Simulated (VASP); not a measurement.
All values below come from LDA (Ceperley-Alder, Perdew-Zunger), VASP's LDA PAW potentials (set 64) (plane waves; VASP).

A VASP calculation is set up with these files.

INCAR:
```
ISIF = 2
LORBIT = 11   ! lm-projected
ISPIN = 2
ISMEAR = -1   ! Fermi-Dirac
LASPH = .True.
MAGMOM = 2.0 -2.0 2*0.0
SYSTEM = NiO
ALGO = Normal
NELM = 100   ! most electronic steps
PREC = Accurate
LCHARG = .False.
ENCUT = 400   ! plane-wave cut-off (eV)
LREAL = .False.   ! projection in real space or not
LMAXMIX = 4   ! l cut-off of mixed one-centre charges
LWAVE = .False.
SIGMA = 0.01   ! width (eV)
EDIFF = 1E-6
```

**KPOINTS**
```
Automatic mesh
0
Gamma
6 6 6
0 0 0
```

File POSCAR:
```
NiO
1
    4.0624000000     2.0312000000     2.0312000000
    2.0312000000     4.0624000000     2.0312000000
    2.0312000000     2.0312000000     4.0624000000
Ni O
2 2
Direct
  0.0000000000   0.0000000000   0.0000000000
  0.5000000000   0.5000000000   0.5000000000
  0.2500000000   0.2500000000   0.2500000000
  0.7500000000   0.7500000000   0.7500000000
```

POTCAR, in this order: Ni O (LDA.64 set). Program: vasp_std.

**Question.** What will the output report for the number of irreducible k-points (NKPTS), largest plane-wave count, number of space-group operations, FFT grid (NGX, NGY, NGZ)?

**Answer.** 
The number of irreducible k-points (NKPTS) is 32. The largest plane-wave count is 618 and the number of space-group operations is 12. The FFT grid (NGX, NGY, NGZ) is 32 × 32 × 32.

The structure is a typed NiO crystal (Fm-3m without its moments; the antiferromagnetic order lowers the point symmetry to D_3d, with 12 operations). The cell was not relaxed at this level: its lattice was scaled by 0.98 from the typed one before the run, and it stays fixed during the run.
